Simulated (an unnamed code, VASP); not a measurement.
# Cross-check of Ir between VASP and the unnamed code, part 2 of 2

One calculation is typed for both programs; each brings its own data sets. How far apart do they land? The cell is taken from a series of runs on this material, whose earlier steps may have relaxed, scaled, displaced or heated it; both programs get it as it stands.

VASP 6.6.1 and the unnamed code.

So far: The starting structure; the unnamed code: zone-centre phonons, PBEsol.

### 3. VASP: zone-centre phonons, PBEsol

Level of this step: PBEsol; plane waves and PAW (Ir) (VASP).

The same cell, functional, mesh and smearing now go to VASP, with its own data sets.

Lines of VASP's logs that name or quote its potential files are left out.

INCAR reads:

```
SYSTEM = Ir
PREC = Accurate
ENCUT = 500
EDIFF = 1E-08
NELM = 120
ISMEAR = 1
SIGMA = 0.2
LREAL = .FALSE.
ALGO = Normal
GGA = PS
NBANDS = 19
LASPH = .TRUE.
LORBIT = 11
LWAVE = .FALSE.
LCHARG = .FALSE.
ISIF = 2
IBRION = 8
GGA_COMPAT = .FALSE.
NELMDL = -8
KPAR = 2
```

POSCAR reads:

```
Ir
1.0
    2.6643517028      0.0000028326      0.0000000000
   -1.3321783045      2.3073948430      0.0000000000
    0.0000000000      0.0000000000     32.6680736092
Ir
3
Direct
    0.0000000001      0.0000000000      0.2002429657
    0.3333333334      0.6666666667      0.2668362115
    0.6666666667      0.3333333334      0.3334294573
```

KPOINTS reads:

```
Automatic mesh
0
Gamma
18 18 1
0 0 0
```

The projector-augmented-wave data sets are Ir (PBE family, release 64).

Started as:

```
> mpirun -np 2 vasp_std
```

Numbers of over 12 decimals in the logs are rounded to 6 here.

The log of the run:

```text
[banner, memory and clock lines left out]
running    2 mpi-ranks, on    1 nodes
 distrk:  each k-point on    1 cores,    2 groups
 distr:  one band on    1 cores,    1 groups

 POSCAR found type information on POSCAR Ir
 POSCAR found :  1 types and       3 ions
|                                                                             |
|               ----> ADVICE to this user running VASP <----                  |
|                                                                             |
|     You enforced a specific xc type in the INCAR file but a different       |
|     [... a line on the potential file left out ...]
|     I HOPE YOU KNOW WHAT YOU ARE DOING!                                     |
|                                                                             |

 LDA part: xc-table for (Slater+PW92), standard interpolation
 POSCAR, INCAR and KPOINTS ok, starting setup
 FFT: planning ... GRIDC
 FFT: planning ... GRID_SOFT
 FFT: planning ... GRID
 WAVECAR not read
 entering main loop
       N       E                     dE             d eps       ncg     rms          rms(c)
DAV:   1     0.237029431751E+03    0.23703E+03   -0.95175E+03  1406   0.106E+03
DAV:   2    -0.692728226582E+01   -0.24396E+03   -0.22590E+03  1693   0.325E+02
DAV:   3    -0.282556028992E+02   -0.21328E+02   -0.19814E+02  1827   0.926E+01
DAV:   4    -0.291915668295E+02   -0.93596E+00   -0.86623E+00  1833   0.201E+01
DAV:   5    -0.292175487275E+02   -0.25982E-01   -0.25503E-01  1923   0.264E+00
DAV:   6    -0.292182037241E+02   -0.65500E-03   -0.65457E-03  1946   0.348E-01
DAV:   7    -0.292182229998E+02   -0.19276E-04   -0.19275E-04  1968   0.504E-02
DAV:   8    -0.292182234492E+02   -0.44931E-06   -0.44935E-06  1979   0.775E-03    0.266E+01
DAV:   9    -0.276905376181E+02    0.15277E+01   -0.32916E+00  1736   0.201E+01    0.117E+01
DAV:  10    -0.286336807795E+02   -0.94314E+00   -0.82625E+00  2033   0.319E+01    0.827E+00
DAV:  11    -0.273770871437E+02    0.12566E+01   -0.51852E+00  2082   0.260E+01    0.160E+00
DAV:  12    -0.273659858930E+02    0.11101E-01   -0.14501E-01  1618   0.368E+00    0.400E-01
DAV:  13    -0.273661591412E+02   -0.17325E-03   -0.60959E-03  1885   0.612E-01    0.126E-01
DAV:  14    -0.273660597794E+02    0.99362E-04   -0.27313E-04  1889   0.133E-01    0.788E-02
[...]
DAV:  24    -0.273660046213E+02   -0.97835E-06   -0.19350E-08  1095   0.387E-04    0.104E-04
DAV:  25    -0.273660048574E+02   -0.23612E-06   -0.24886E-09   986   0.314E-04    0.529E-05
DAV:  26    -0.273660051135E+02   -0.25609E-06   -0.29999E-09   994   0.180E-04    0.106E-04
DAV:  27    -0.273660051928E+02   -0.79289E-07   -0.12343E-09   957   0.126E-04    0.212E-05
DAV:  28    -0.273660052548E+02   -0.62031E-07   -0.44531E-10   919   0.806E-05    0.288E-05
DAV:  29    -0.273660053125E+02   -0.57645E-07   -0.47954E-10   875   0.704E-05    0.169E-05
DAV:  30    -0.273660053304E+02   -0.17950E-07   -0.78660E-11   898   0.546E-05    0.503E-06
DAV:  31    -0.273660053371E+02   -0.66489E-08   -0.20016E-11   874   0.320E-05
   1 F= -.27366005E+02 E0= -.27364720E+02  d E =-.385584E-02
 Linear response reoptimize wavefunctions to high precision
DAV:   1    -0.273660053393E+02   -0.22583E-08    0.83741E-12   874   0.194E-05
DAV:   2    -0.273660053393E+02    0.25466E-10    0.11449E-11   778   0.976E-06
 Linear response DOF=           4
 Linear response progress:
  Degree of freedom:   1/  4
       N       E                     dE             d eps       ncg     rms          rms(c)
RMM:   1    -0.169298889456E+00   -0.16930E+00   -0.14566E-01 10431   0.270E+00
RMM:   2    -0.167590736708E+00    0.17082E-02   -0.57983E-03  9237   0.623E-01    0.134E-01
RMM:   3    -0.166719776318E+00    0.87096E-03   -0.47774E-04  9246   0.150E-01    0.750E-02
RMM:   4    -0.166150971205E+00    0.56881E-03   -0.85586E-04  9979   0.170E-01    0.625E-02
RMM:   5    -0.166125186856E+00    0.25784E-04   -0.29975E-05  9605   0.426E-02    0.192E-02
RMM:   6    -0.166105841314E+00    0.19346E-04   -0.25279E-06  9214   0.110E-02    0.105E-02
RMM:   7    -0.166016046424E+00    0.89795E-04   -0.57919E-06  9837   0.158E-02    0.195E-03
RMM:   8    -0.166014985249E+00    0.10612E-05   -0.21408E-07  9817   0.386E-03    0.123E-03
RMM:   9    -0.166014404239E+00    0.58101E-06   -0.24854E-08  9076   0.138E-03    0.410E-04
RMM:  10    -0.166013774529E+00    0.62971E-06    0.10724E-09  9994   0.430E-04    0.211E-04
RMM:  11    -0.166013623076E+00    0.15145E-06    0.15961E-09 10035   0.158E-04    0.332E-05
RMM:  12    -0.166013489961E+00    0.13312E-06   -0.14470E-08 10105   0.536E-05    0.915E-06
RMM:  13    -0.166013415731E+00    0.74229E-07   -0.16281E-09 10408   0.195E-05    0.406E-06
RMM:  14    -0.166013408990E+00    0.67409E-08   -0.11035E-09 10427   0.906E-06    0.165E-06
 first order change of Fermi-energy   0.18682E-03
 force on displaced ion       1 direction 1 :  -3.379   0.000  -0.001
 Linear response progress:
  Degree of freedom:   2/  4
       N       E                     dE             d eps       ncg     rms          rms(c)
RMM:   1    -0.269064840223E+00   -0.26906E+00   -0.17893E-01  2316   0.277E+00
RMM:   2    -0.263410269941E+00    0.56546E-02   -0.63832E-03  2046   0.728E-01    0.315E-01
RMM:   3    -0.281613166285E+00   -0.18203E-01   -0.28512E-03  1836   0.468E-01    0.148E+00
RMM:   4    -0.263657718056E+00    0.17955E-01   -0.91006E-04  1753   0.305E-01    0.368E-01
RMM:   5    -0.263667899266E+00   -0.10181E-04   -0.11641E-03  2138   0.219E-01    0.170E-01
RMM:   6    -0.263427754178E+00    0.24015E-03   -0.18084E-04  1805   0.113E-01    0.790E-02
RMM:   7    -0.263338684159E+00    0.89070E-04   -0.39672E-05  1928   0.497E-02    0.380E-02
RMM:   8    -0.263256886959E+00    0.81797E-04   -0.13242E-05  2230   0.219E-02    0.664E-03
RMM:   9    -0.263231957408E+00    0.24930E-04   -0.78196E-07  2114   0.693E-03    0.112E-03
RMM:  10    -0.263226278325E+00    0.56791E-05   -0.23863E-07  2232   0.246E-03    0.133E-03
RMM:  11    -0.263225532929E+00    0.74540E-06   -0.11465E-08  2148   0.847E-04    0.173E-04
RMM:  12    -0.263225700450E+00   -0.16752E-06   -0.64523E-09  2268   0.336E-04    0.979E-05
RMM:  13    -0.263226284853E+00   -0.58440E-06   -0.45787E-09  2233   0.182E-04    0.990E-05
RMM:  14    -0.263227347270E+00   -0.10624E-05   -0.29501E-08  2203   0.336E-04    0.706E-05
RMM:  15    -0.263227429279E+00   -0.82009E-07   -0.45813E-09  2385   0.139E-04    0.762E-05
RMM:  16    -0.263227502449E+00   -0.73170E-07   -0.67900E-09  2433   0.118E-04    0.136E-05
RMM:  17    -0.263227495170E+00    0.72789E-08    0.19632E-09  2409   0.524E-05    0.854E-06
 first order change of Fermi-energy   0.37651E+00
 force on displaced ion       1 direction 3 :  -0.000  -0.000 -11.850
 Linear response progress:
  Degree of freedom:   3/  4
       N       E                     dE             d eps       ncg     rms          rms(c)
RMM:   1    -0.171908889254E+00   -0.17191E+00   -0.13877E-01  6445   0.268E+00
RMM:   2    -0.167915381249E+00    0.39935E-02   -0.65649E-03  4782   0.723E-01    0.146E-01
RMM:   3    -0.167130885323E+00    0.78450E-03   -0.68387E-04  5103   0.175E-01    0.830E-02
RMM:   4    -0.166683267435E+00    0.44762E-03   -0.10413E-03  5315   0.180E-01    0.208E-02
RMM:   5    -0.166677997098E+00    0.52703E-05   -0.31933E-05  5327   0.431E-02    0.165E-02
RMM:   6    -0.166661382449E+00    0.16615E-04   -0.32462E-06  4461   0.149E-02    0.946E-03
RMM:   7    -0.166598224242E+00    0.63158E-04   -0.34677E-06  5111   0.129E-02    0.200E-03
RMM:   8    -0.166596054975E+00    0.21693E-05   -0.19586E-07  5427   0.337E-03    0.442E-04
RMM:   9    -0.166595772458E+00    0.28252E-06    0.37780E-09  5549   0.627E-04    0.254E-04
RMM:  10    -0.166595969235E+00   -0.19678E-06    0.26827E-10  5199   0.339E-04    0.630E-05
RMM:  11    -0.166595768397E+00    0.20084E-06   -0.30459E-09  5160   0.135E-04    0.142E-05
RMM:  12    -0.166595757302E+00    0.11095E-07    0.29737E-09  5654   0.364E-05    0.648E-06
RMM:  13    -0.166595740660E+00    0.16642E-07   -0.20666E-09  5675   0.132E-05    0.229E-06
RMM:  14    -0.166595741944E+00   -0.12834E-08   -0.54147E-11  5167   0.656E-06    0.612E-07
 first order change of Fermi-energy  -0.21107E-02
 force on displaced ion       2 direction 1 :  -7.136  -0.000   0.000
 Linear response progress:
  Degree of freedom:   4/  4
       N       E                     dE             d eps       ncg     rms          rms(c)
RMM:   1    -0.267836609360E+00   -0.26784E+00   -0.87059E-02  2871   0.283E+00
RMM:   2    -0.261891059777E+00    0.59455E-02   -0.89515E-03  1842   0.916E-01    0.269E-01
RMM:   3    -0.283277343588E+00   -0.21386E-01   -0.49621E-03  1895   0.499E-01    0.165E+00
RMM:   4    -0.267828414956E+00    0.15449E-01   -0.77728E-04  1769   0.197E-01    0.952E-01
RMM:   5    -0.261420545341E+00    0.64079E-02   -0.15849E-03  2059   0.258E-01    0.653E-02
RMM:   6    -0.261409781921E+00    0.10763E-04   -0.19122E-04  1917   0.980E-02    0.467E-02
RMM:   7    -0.261401480021E+00    0.83019E-05   -0.24624E-05  1732   0.454E-02    0.214E-02
RMM:   8    -0.261392150313E+00    0.93297E-05   -0.15944E-05  2094   0.253E-02    0.609E-03
RMM:   9    -0.261379682402E+00    0.12468E-04   -0.13565E-06  1995   0.844E-03    0.306E-03
RMM:  10    -0.261372586153E+00    0.70962E-05   -0.41000E-07  2265   0.290E-03    0.866E-04
RMM:  11    -0.261372374623E+00    0.21153E-06   -0.15011E-07  2195   0.152E-03    0.505E-04
RMM:  12    -0.261372498678E+00   -0.12405E-06   -0.76734E-08  2256   0.681E-04    0.589E-04
RMM:  13    -0.261372699549E+00   -0.20087E-06   -0.53067E-08  2218   0.808E-04    0.142E-04
RMM:  14    -0.261372117565E+00    0.58198E-06   -0.31332E-08  2206   0.419E-04    0.849E-05
RMM:  15    -0.261372071313E+00    0.46251E-07   -0.30868E-08  2359   0.317E-04    0.770E-05
RMM:  16    -0.261371971454E+00    0.99859E-07   -0.32862E-09  2423   0.186E-04    0.290E-05
RMM:  17    -0.261371913055E+00    0.58399E-07    0.22831E-08  2450   0.149E-04    0.142E-05
RMM:  18    -0.261371985252E+00   -0.72197E-07    0.46777E-09  2358   0.507E-05    0.707E-06
RMM:  19    -0.261371990427E+00   -0.51757E-08   -0.13322E-08  2440   0.545E-05    0.547E-06
 first order change of Fermi-energy  -0.13571E-01
 force on displaced ion       2 direction 3 :   0.000  -0.000 -21.075
 Linear response finished
```

OUTCAR, selected parts (step 3):

```text
ion  position               nearest neighbor table
   1  0.000  0.000  0.200-   2 2.66   2 2.66   2 2.66
   2  0.333  0.667  0.267-   1 2.66   3 2.66   3 2.66   1 2.66   3 2.66   1 2.66
   3  0.667  0.333  0.333-   2 2.66   2 2.66   2 2.66

  LATTYP: Found a hexagonal cell.
 ALAT       =     2.6643517028
 C/A-ratio  =    12.2611716670

 Subroutine GETGRP returns: Found 12 space group operations
 (whereof  6 operations were pure point group operations)

The static configuration has the point symmetry C_3v.
 The point group associated with its full space group is D_3d.

 Found     37 irreducible k-points:

   k-points           NKPTS =     37   k-points in BZ     NKDIM =     37   number of bands    NBANDS=     19

   dimension x,y,z NGX =    20 NGY =   20 NGZ =  240
   dimension x,y,z NGXF=    40 NGYF=   40 NGZF=  480

   ENCUT  =  500.0 eV  36.75 Ry    6.06 a.u.   4.86  4.86 59.56*2*pi/ulx,y,z

   NELECT =      27.0000    total number of electrons

 k-points in reciprocal lattice and weights: Automatic mesh
   0.00000000  0.00000000  0.00000000       0.003
   0.05555556  0.00000000  0.00000000       0.019
   0.11111111  0.00000000  0.00000000       0.019
   0.16666667  0.00000000  0.00000000       0.019
   0.22222222  0.00000000  0.00000000       0.019
   0.27777778  0.00000000  0.00000000       0.019
   0.33333333  0.00000000  0.00000000       0.019
   0.38888889 -0.00000000  0.00000000       0.019
   0.44444444  0.00000000  0.00000000       0.019
[...]
0.33333333  0.27777778  0.00000000       0.037
   0.33333333  0.33333333  0.00000000       0.006

 average (electrostatic) potential at core
       1 -60.6762       2 -61.2724       3 -60.6762

  Total        0.3124300      0.3124300      0.2691313      0.0000000     -0.0000000     -0.0000000
  in kB        2.4924475      2.4924475      2.1470271      0.0000000     -0.0000000     -0.0000000
  external PRESSURE =       2.3773074 kB  Pullay stress =       0.0000000 kB

  energy-cutoff  :      500.00
  volume of cell :      200.83
      direct lattice vectors                 reciprocal lattice vectors
     2.664351703  0.000002833  0.000000000     0.375325594  0.216694865  0.000000000
    -1.332178304  2.307394843  0.000000000    -0.000000461  0.433388932  0.000000000
     0.000000000  0.000000000 32.668073609     0.000000000  0.000000000  0.030610926

 POSITION                                       TOTAL-FORCE (eV/Angst)
 -----------------------------------------------------------------------------------
      0.00000      0.00000      6.54155         0.000000      0.000000     -0.068297
     -0.00000      1.53826      8.71702         0.000000     -0.000000     -0.000000
      1.33218      0.76913     10.89250        -0.000000     -0.000000      0.068297
 -----------------------------------------------------------------------------------
    total drift:                               -0.000000     -0.000000     -0.000036

 Eigenvectors and eigenvalues of the dynamical matrix
 ----------------------------------------------------

   1 f  =    6.344070 THz    39.860969 2PiTHz  211.615405 cm-1    26.236955 meV
             X         Y         Z           dx          dy          dz
      0.000000  0.000000  6.541552    -0.000000    0.000000    0.408787
     -0.000002  1.538264  8.717025     0.000000   -0.000000   -0.815957
      1.332175  0.769134 10.892498    -0.000000    0.000000    0.408787

   2 f  =    4.084398 THz    25.663029 2PiTHz  136.240850 cm-1    16.891705 meV
             X         Y         Z           dx          dy          dz
      0.000000  0.000000  6.541552    -0.000000    0.000000    0.707107
     -0.000002  1.538264  8.717025     0.000000   -0.000000   -0.000000
      1.332175  0.769134 10.892498    -0.000000   -0.000000   -0.707107

   3 f  =    3.690851 THz    23.190303 2PiTHz  123.113551 cm-1    15.264128 meV
             X         Y         Z           dx          dy          dz
      0.000000  0.000000  6.541552     0.012332    0.408446   -0.000000
     -0.000002  1.538264  8.717025    -0.024629   -0.815740   -0.000000
      1.332175  0.769134 10.892498     0.012332    0.408446   -0.000000

   4 f  =    3.690851 THz    23.190303 2PiTHz  123.113551 cm-1    15.264128 meV
             X         Y         Z           dx          dy          dz
      0.000000  0.000000  6.541552    -0.408446    0.012332   -0.000000
     -0.000002  1.538264  8.717025     0.815740   -0.024629    0.000000
      1.332175  0.769134 10.892498    -0.408446    0.012332    0.000000

   5 f  =    2.010965 THz    12.635266 2PiTHz   67.078572 cm-1     8.316679 meV
             X         Y         Z           dx          dy          dz
      0.000000  0.000000  6.541552    -0.021339   -0.706785   -0.000000
     -0.000002  1.538264  8.717025     0.000000   -0.000000   -0.000000
      1.332175  0.769134 10.892498     0.021339    0.706785   -0.000000

   6 f  =    2.010965 THz    12.635266 2PiTHz   67.078572 cm-1     8.316679 meV
             X         Y         Z           dx          dy          dz
      0.000000  0.000000  6.541552     0.706785   -0.021339    0.000000
     -0.000002  1.538264  8.717025     0.000000    0.000000    0.000000
      1.332175  0.769134 10.892498    -0.706785    0.021339    0.000000

   7 f/i=    0.002456 THz     0.015433 2PiTHz    0.081933 cm-1     0.010158 meV
             X         Y         Z           dx          dy          dz
      0.000000  0.000000  6.541552     0.506033    0.277399   -0.000000
     -0.000002  1.538264  8.717025     0.506748    0.277790   -0.000000
      1.332175  0.769134 10.892498     0.506033    0.277399   -0.000000

   8 f/i=    0.002456 THz     0.015433 2PiTHz    0.081933 cm-1     0.010158 meV
             X         Y         Z           dx          dy          dz
      0.000000  0.000000  6.541552    -0.277399    0.506033   -0.000000
     -0.000002  1.538264  8.717025    -0.277790    0.506748   -0.000000
      1.332175  0.769134 10.892498    -0.277399    0.506033   -0.000000

   9 f/i=    0.005927 THz     0.037238 2PiTHz    0.197688 cm-1     0.024510 meV
             X         Y         Z           dx          dy          dz
      0.000000  0.000000  6.541552     0.000000    0.000000    0.576969
     -0.000002  1.538264  8.717025     0.000000    0.000000    0.578113
      1.332175  0.769134 10.892498     0.000000    0.000000    0.576969

 ELASTIC MODULI CONTR FROM IONIC RELAXATION (kBar)
 Direction    XX          YY          ZZ          XY          YZ          ZX
 --------------------------------------------------------------------------------
 XX        -156.8977   -127.9309   -374.9173     -0.0000     55.4108     -0.0001
 YY        -127.9309   -156.8977   -374.9173     -0.0000    -55.4108      0.0001
 ZZ        -374.9173   -374.9173   -987.0008     -0.0000     -0.0000      0.0000
 XY          -0.0000     -0.0000     -0.0000    -14.4834      0.0002     41.5412
 YZ          55.4108    -55.4108     -0.0000      0.0002   -211.9910     -0.0000
 ZX          -0.0001      0.0001      0.0000     41.5412     -0.0000   -119.1483
 --------------------------------------------------------------------------------
```

This run has no spin polarisation. Its electron count is odd, so without a moment it is a metal by construction.

### 4. Comparison

Known differences besides the potentials themselves: the unnamed code cuts the interaction across the vacuum, VASP repeats the sheet without a dipole correction; the data sets hold 51 valence electrons in the unnamed code (on its PAW soft_1 files) and 27 in VASP; the cutoff is 420 eV in the unnamed code and 500 eV in VASP; the unnamed code makes its cores anew for this functional, VASP keeps those of its PBE data sets. Total energies have different zeros and are not compared.

Both answers:

```csv
quantity,unnamed code,VASP,difference
optical mode 1 to 2 (cm⁻¹),66.8,67.1,-0.39 %
optical mode 3 to 4 (cm⁻¹),123.0,123.1,-0.10 %
optical mode 5 (cm⁻¹),135.0,136.2,-0.94 %
optical mode 6 (cm⁻¹),208.8,211.6,-1.35 %
```

Modes are paired by rising frequency, not by their patterns, so a pair may set unlike modes beside each other; they are those without the splitting of longitudinal modes. Where the cell holds vacuum, a pressure given here is an average over it and none of the material.

### 5. Results

```json
{
  "r.m.s. difference of the optical zone-centre modes, each program's sorted by frequency (zone-centre phonons, PBEsol)": "1.3 cm⁻¹",
  "difference in optical mode 6 (zone-centre phonons, PBEsol)": "-1.3 %"
}
```

The r.m.s. difference of the optical zone-centre modes, each program's sorted by frequency is 1.3 cm⁻¹ (zone-centre phonons, PBEsol). The data sets hold unlike numbers of valence electrons (51 in the unnamed code and 27 in VASP), so part of the differences may come from the potentials. Among the rows given in per cent, the largest difference of the zone-centre phonons, PBEsol pair is in optical mode 6, -1.3 %. How closely two codes agree says nothing of how well the functional describes the real material.

[Lines on the potential files, build, host, timing and source positions are cut from VASP's logs without a mark.]

[Logs are printed without paths, hosts, clocks, repeated set-up lines and the standing remarks that a program may print on its own settings, such as how far it seeks lower states.]

[Hosts, paths, dates, database ids (printed as entryN), source tags and the programs' standing remarks are cut or masked in the printed files.]

[VASP runs that did not converge can be left out without a line of their own.]
